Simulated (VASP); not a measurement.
The system is Ba2O3.

```
Ba O
1.0
     7.69146    0.00000    0.00000
    -3.84573    6.66100    0.00000
     0.00000    0.00000    4.49473
Ba O
2 3
Direct
  0.33333 0.66667 0.50000
  0.66667 0.33333 0.50000
  0.00000 0.00000 0.00000
  0.33333 0.66667 0.00000
  0.66667 0.33333 0.00000
```

The cell was built by a generator and needn't be a form met in nature.

The cell isn't the ideal one: random cell by space group and Wyckoff sites (P6/mmm, No. 191).

| Quantity | Value |
| --- | --- |
| Program | VASP 6.6.1 |
| Task | relaxation of cell and atoms |
| Functional | PBE |
| Potentials or basis | VASP PAW PBE potentials, release 64 (Ba_sv, O) |
| Cutoff | 600 eV |
| k mesh | 6 × 6 × 8 |
| Occupations | gaussian, width 0.1 eV |
| Spin | no spin polarisation |

At the start: pressure 1.3 GPa; volume 46.06 Å³/atom.

**Question.** Where does the relaxation end?

**Answer.** Over 9 steps the energy falls by 14.2 meV/atom and the volume is 50.10 Å³/atom (+8.8 %); space group P6/mmm (No. 191, to 0.05 Å).

Step by step:
| step | energy change (eV) | largest force (eV/Å) | pressure (GPa) | volume (Å³) |
| --- | --- | --- | --- | --- |
| 1 | 0.0000 | 0.0000 | 1.35 | 230.28 |
| 2 | 0.0958 | 0.0000 | -1.61 | 243.15 |
| 3 | -0.0645 | 0.0000 | 0.04 | 235.18 |
| 4 | -0.0646 | 0.0000 | 0.08 | 235.05 |
| 5 | -0.0646 | 0.0000 | 0.10 | 234.96 |
| 6 | -0.0651 | 0.0000 | 0.11 | 235.65 |
| 7 | -0.0664 | 0.0000 | 0.09 | 237.74 |
| 8 | -0.0685 | 0.0000 | 0.05 | 241.95 |
| 9 | -0.0708 | 0.0000 | 0.01 | 250.50 |

Final structure:
```yaml
crystal:
  lattice:
    - [7.92386, 0.00000, 0.00000]
    - [-3.96193, 6.86226, 0.00000]
    - [0.00000, 0.00000, 4.60687]
  atoms:
    - { symbol: Ba, position: [0.33333, 0.66667, 0.50000] }
    - { symbol: Ba, position: [0.66667, 0.33333, 0.50000] }
    - { symbol: O, position: [0.00000, 0.00000, 0.00000] }
    - { symbol: O, position: [0.33333, 0.66667, 0.00000] }
    - { symbol: O, position: [0.66667, 0.33333, 0.00000] }
```

Time and hardware: the PBE cell relaxation behind this (5 atoms in its input) took 67 min of wall time on one MPI rank of Intel Xeon Platinum 8375C (Ice Lake). Launch command: `mpirun -np 1 vasp_std > vasp.out`. The host was shared with other jobs, which can slow a run.
